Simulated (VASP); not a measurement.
Level of theory: PBEsol GGA, VASP's PBE PAW potentials (set 64) (plane waves; VASP).

VASP input:

INCAR:
```
ALGO = Normal
EDIFF = 1E-6
EDIFFG = -0.01
ENCUT = 300
GGA = PS
IBRION = 2
ISIF = 3
ISMEAR = -1
LASPH = T
LCHARG = F
LMAXMIX = 4
LREAL = F
LWAVE = F
NELM = 100
NSW = 50
PREC = Accurate
SIGMA = 0.1
SYSTEM = TiI3
```

File POSCAR:
```
TiI3
1
    7.1416000000     0.0000000000     0.0000000000
   -3.5708000000     6.1848070000     0.0000000000
    0.0000000000     0.0000000000     6.5102000000
I Ti
6 2
Direct
  0.3170500000   0.0000000000   0.2500000000
  0.3170500000   0.3170500000   0.7500000000
  0.0000000000   0.3170500000   0.2500000000
  0.6829500000   0.0000000000   0.7500000000
  0.6829500000   0.6829500000   0.2500000000
  0.0000000000   0.6829500000   0.7500000000
  0.0000000000   0.0000000000   0.0000000000
  0.0000000000   0.0000000000   0.5000000000
```

### KPOINTS
```
kpoints
0
gamma
2 2 2
0 0 0
```

POTCAR, in this order: I Ti_sv (PBE.64 set). Program: vasp_std.

At this cut-off the stress carries a Pulay error, which pulls relaxed volumes low. Energy and stress use the plane-wave basis of the starting cell. Unless said otherwise, spin-orbit coupling is left out, though it shifts the bands of the heavy elements here.

Question: What does the run give for the energy per atom (σ→0), volume per atom, band gap (on the k-mesh)?

Answer: 
```json
{
 "energy per atom (σ→0)": "-404.5 kJ/mol of atoms",
 "band gap (on the k-mesh)": "none (metal, semimetal or under 0.01 eV)",
 "volume_per_atom": "34.85 Å^3/atom"
}
```

**OSZICAR**
```
...
   5 F= -.33662007E+02 E0= -.33534299E+02  d E =-.119298E-01
       N       E                     dE             d eps       ncg     rms          rms(c)
DAV:   1    -0.336622401913E+02   -0.23350E-03   -0.12872E-02   319   0.772E-01    0.105E-01
DAV:   2    -0.336620940271E+02    0.14616E-03   -0.79518E-04   352   0.138E-01    0.546E-02
DAV:   3    -0.336620452755E+02    0.48752E-04   -0.13843E-04   390   0.791E-02    0.218E-02
DAV:   4    -0.336620350295E+02    0.10246E-04   -0.55022E-05   426   0.396E-02    0.775E-03
DAV:   5    -0.336620342266E+02    0.80289E-06   -0.70480E-06   317   0.146E-02
   6 F= -.33662034E+02 E0= -.33534812E+02  d E =-.119574E-01
```

The structure comes from a measured TiI3 entry of the Crystallography Open Database, whose conditions weren't checked. This run relaxes it without spin polarisation, though Ti³⁺ has one d electron and could carry a moment; the metallic result holds for this non-magnetic, undistorted state only. Symmetry was kept, so distortions that lower it aren't found. The k-mesh is coarse (spacing up to 0.51 per Å, 2π included), so the numbers may not be converged in it. The run is one of a series of settings (EDIFFG = -0.01, IBRION = 2, ISIF = 3, NSW = 50 against the base run), some of them coarse on purpose.
